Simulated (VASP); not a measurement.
Output of a VASP run:

**OSZICAR**
```
       N       E                     dE             d eps       ncg     rms          rms(c)
DAV:   1     0.991008492088E+02    0.99101E+02   -0.81516E+03   104   0.776E+02
DAV:   2    -0.193613853499E+02   -0.11846E+03   -0.11572E+03   128   0.231E+02
DAV:   3    -0.237419916743E+02   -0.43806E+01   -0.43784E+01   144   0.427E+01
DAV:   4    -0.237957123943E+02   -0.53721E-01   -0.53690E-01   136   0.502E+00
DAV:   5    -0.237983028595E+02   -0.25905E-02   -0.25904E-02   144   0.658E-01    0.153E+01
DAV:   6    -0.216188943785E+02    0.21794E+01   -0.91513E+00   104   0.164E+01    0.826E+00
DAV:   7    -0.215706332802E+02    0.48261E-01   -0.58384E-01   144   0.450E+00    0.387E+00
DAV:   8    -0.215701391868E+02    0.49409E-03   -0.82232E-02   136   0.181E+00    0.671E-01
DAV:   9    -0.215708478140E+02   -0.70863E-03   -0.10319E-02   128   0.644E-01    0.445E-01
DAV:  10    -0.215709622658E+02   -0.11445E-03   -0.12637E-03   136   0.237E-01    0.160E-01
DAV:  11    -0.215710001856E+02   -0.37920E-04   -0.14527E-04   128   0.734E-02    0.514E-02
DAV:  12    -0.215710302305E+02   -0.30045E-04   -0.51477E-05   128   0.440E-02    0.275E-02
DAV:  13    -0.215710329728E+02   -0.27423E-05   -0.51421E-06   120   0.148E-02    0.490E-03
DAV:  14    -0.215710329908E+02   -0.18015E-07   -0.88270E-07    72   0.596E-03
   1 F= -.21571033E+02 E0= -.21572731E+02  d E =0.509500E-02
```

### OUTCAR
```
------------------------ aborting loop because EDIFF is reached ----------------------------------------
  FORCE on cell =-STRESS in cart. coord.  units (eV):
  Direction    XX          YY          ZZ          XY          YZ          ZX
  --------------------------------------------------------------------------------------
  Total       -2.3177297     -2.3177298     -1.0635812      0.0000000     -0.0000000      0.0000000
  in kB      -50.3479448    -50.3479468    -23.1041305      0.0000000     -0.0000000      0.0000000
  external PRESSURE =     -41.2666740 kB  Pullay stress =       0.0000000 kB
  volume of cell :       73.76
      direct lattice vectors                 reciprocal lattice vectors
     3.733462000  0.000000000  0.000000000     0.267847912  0.154642061  0.000000000
    -1.866731000  3.233273000  0.000000000     0.000000000  0.309284122  0.000000000
     0.000000000  0.000000000  6.109948000     0.000000000  0.000000000  0.163667514
 POSITION                                       TOTAL-FORCE (eV/Angst)
 -----------------------------------------------------------------------------------
      0.00000      0.00000      0.00000         0.000000      0.000000      0.000000
      1.86673      1.07776      4.65633         0.000000      0.000000      0.208121
     -0.00000      2.15552      1.45362        -0.000000      0.000000     -0.208121
 -----------------------------------------------------------------------------------
    total drift:                               -0.000000     -0.000000      0.000000
  FREE ENERGIE OF THE ION-ELECTRON SYSTEM (eV)
  ---------------------------------------------------
  free  energy   TOTEN  =       -21.5710329908 eV

  energy  without entropy=      -21.5761279915  energy(sigma->0) =      -21.57273132
```
(Selected blocks of OUTCAR.)

### POSCAR
```
ZrS2
1
    3.7334620000     0.0000000000     0.0000000000
   -1.8667310000     3.2332730000     0.0000000000
    0.0000000000     0.0000000000     6.1099480000
Zr S
1 2
Direct
  0.0000000000   0.0000000000   0.0000000000
  0.6666670000   0.3333330000   0.7620900000
  0.3333330000   0.6666670000   0.2379100000
```

### Question
Write an INCAR and KPOINTS that could have produced this output.

### Answer
This is not unique; one that fits is the input of the run itself, PBE GGA, plane waves, VASP's PBE PAW potentials (set 64).

KPOINTS:
```
Automatic mesh
0
Gamma
2 2 2
0.5 0.5 0.5
```

INCAR:
```
ALGO=Normal
EDIFF=1E-6
ENCUT=240
GGA=PE
ISIF=2
ISMEAR=1
LASPH=.True.
LCHARG=.False.
LMAXMIX=4
LREAL=.False.
LWAVE=.False.
NELM=100
PREC=Accurate
SIGMA=0.272
SYSTEM=ZrS2
```

POTCAR, in this order: Zr_sv S (PBE.64 set). Program: vasp_std.

At this cut-off the stress carries a Pulay error, which pulls relaxed volumes low.

The structure comes from a computed database's ZrS2 entry; how it stands against other phases isn't given here. The cell was not relaxed at this level. The k-mesh is coarse (spacing up to 0.97 per Å, 2π included), so the numbers may not be converged in it. The run is one of a series of settings (ENCUT = 240, ISMEAR = 1, SIGMA = 0.272, KPOINTS 2×2×2 Γ-centred mesh shifted by (0.5, 0.5, 0.5) against the base run), some of them coarse on purpose.
